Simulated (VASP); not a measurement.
Method: PBE GGA, VASP's PBE PAW potentials (set 64) (plane waves; VASP).

A VASP calculation is set up with these files.

### INCAR
```
ALGO = Normal
LASPH = .True.   ! aspherical one-centre terms
PREC = Accurate
LMAXMIX = 4   ! l cut-off of mixed one-centre charges
LCHARG = .False.
ISMEAR = 1   ! Methfessel-Paxton
SYSTEM = Te2Pd
NELM = 100   ! most electronic steps
SIGMA = 0.1
LWAVE = .False.
ISIF = 2
ENCUT = 400   ! plane-wave cut-off (eV)
GGA = PE   ! PBE
EDIFF = 1E-6   ! SCF stop (eV)
LREAL = .False.
```

POSCAR:
```
Te2Pd
4.070090
  1.0000000000   0.0000000000   0.0000000000
 -0.5000000000   0.8660253213   0.0000000000
  0.0000000000   0.0000000000   1.2857406102
Te Pd
2 1
Cartesian
 -0.0000005000   0.5773505029   0.3356940159
  0.5000005000   0.2886748184   0.9500465943
  0.0000000000   0.0000000000   0.0000000000
```

### KPOINTS
```
kpoints
0
G
 7 7 5
```

POTCAR, in this order: Te Pd (PBE.64 set). Program: vasp_std.

Output

File OSZICAR:
```
       N       E                     dE             d eps       ncg     rms          rms(c)
DAV:   1     0.954674616413E+02    0.95467E+02   -0.79490E+03   960   0.997E+02
DAV:   2    -0.913774588103E+01   -0.10461E+03   -0.10246E+03  1233   0.204E+02
DAV:   3    -0.126606084396E+02   -0.35229E+01   -0.35023E+01  1107   0.415E+01
DAV:   4    -0.127090969306E+02   -0.48488E-01   -0.48484E-01  1376   0.501E+00
DAV:   5    -0.127095604635E+02   -0.46353E-03   -0.46353E-03  1198   0.387E-01    0.111E+01
DAV:   6    -0.125882990856E+02    0.12126E+00   -0.12071E+00   995   0.122E+01    0.696E+00
DAV:   7    -0.125361228549E+02    0.52176E-01   -0.56661E-01   974   0.932E+00    0.330E+00
DAV:   8    -0.124989443124E+02    0.37179E-01   -0.14031E-01   988   0.432E+00    0.731E-01
DAV:   9    -0.124991083673E+02   -0.16405E-03   -0.70005E-03  1149   0.643E-01    0.421E-01
DAV:  10    -0.124990314430E+02    0.76924E-04   -0.20655E-03  1107   0.392E-01    0.853E-02
DAV:  11    -0.124989684656E+02    0.62977E-04   -0.29204E-04  1072   0.174E-01    0.314E-02
DAV:  12    -0.124989749843E+02   -0.65187E-05   -0.23069E-05  1135   0.330E-02    0.189E-02
DAV:  13    -0.124989755515E+02   -0.56716E-06   -0.72360E-06  1044   0.263E-02
   1 F= -.12498976E+02 E0= -.12499025E+02  d E =0.148224E-03
```

OUTCAR:
```
------------------------ aborting loop because EDIFF is reached ----------------------------------------
  FORCE on cell =-STRESS in cart. coord.  units (eV):
  Direction    XX          YY          ZZ          XY          YZ          ZX
  --------------------------------------------------------------------------------------
  Total        0.5767294      0.5767293      0.4923776      0.0000000      0.0000000      0.0000000
  in kB       12.3079772     12.3079749     10.5078262      0.0000000      0.0000000      0.0000000
  external PRESSURE =      11.7079261 kB  Pullay stress =       0.0000000 kB
  volume of cell :       75.08
      direct lattice vectors                 reciprocal lattice vectors
     4.070090000  0.000000000  0.000000000     0.245694813  0.141851980  0.000000000
    -2.035045000  3.524801000  0.000000000     0.000000000  0.283703959  0.000000000
     0.000000000  0.000000000  5.233080000     0.000000000  0.000000000  0.191092053
  FREE ENERGIE OF THE ION-ELECTRON SYSTEM (eV)
  ---------------------------------------------------
  free  energy   TOTEN  =       -12.4989755515 eV

  energy  without entropy=      -12.4991237752  energy(sigma->0) =      -12.49902496
```
(Selected blocks of OUTCAR.)

The structure comes from a computed database's Te2Pd entry (P-3m1); how it stands against other phases isn't given here. The cell was not relaxed at this level.
